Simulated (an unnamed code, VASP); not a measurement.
# Si: VASP beside the unnamed code

```
Si
1.0
     0.00000    2.73483    2.73483
     2.73483    0.00000    2.73483
     2.73483    2.73483    0.00000
Si
2
Direct
  0.00000 0.00000 0.00000
  0.25000 0.25000 0.25000
```

Alike in both runs: task single point; functional PBE; k mesh 8 × 8 × 8; occupations gaussian, width 0.02 eV; no spin polarisation.

|  | VASP | unnamed code |
| --- | --- | --- |
| version | VASP 6.6.1 | unnamed code |
| potentials or method | VASP PAW PBE potentials, release 64 (Si), cutoff 500 eV | scalar-relativistic, plane waves, PAW |
| valence electrons in the cell | 8 | 8 |

|  | VASP | unnamed code | unnamed code less VASP |
| --- | --- | --- | --- |
| gap on the k mesh at the Fermi level (eV) | 0.65 | 0.65 | -0.002 |
| least direct gap on the mesh (eV) | 2.56 | 2.55 | -0.005 |
| pressure (GPa) | 0.0 | 0.0 | +0.06 |

Time and hardware:

|  | VASP | unnamed code |
| --- | --- | --- |
| wall time | not given | 0.72 s |
| run on | 1 core | 6 threads |
| processor | AMD EPYC 9R14 (Zen 4) | Intel Xeon Platinum 8259CL (Skylake/Cascade Lake) |
| launch command | `mpirun -np 1 vasp_std > vasp.out` | `dft run input.yaml --threads 6 --pin off --max-ram 18432MiB --backend cpu --events-out ev --progress --plain --runs-dir out` |

Each run was timed once on a shared host, so it is rough. A run may also have computed things that aren't shown. The unnamed code was a development build. These times show the scale of the cost.
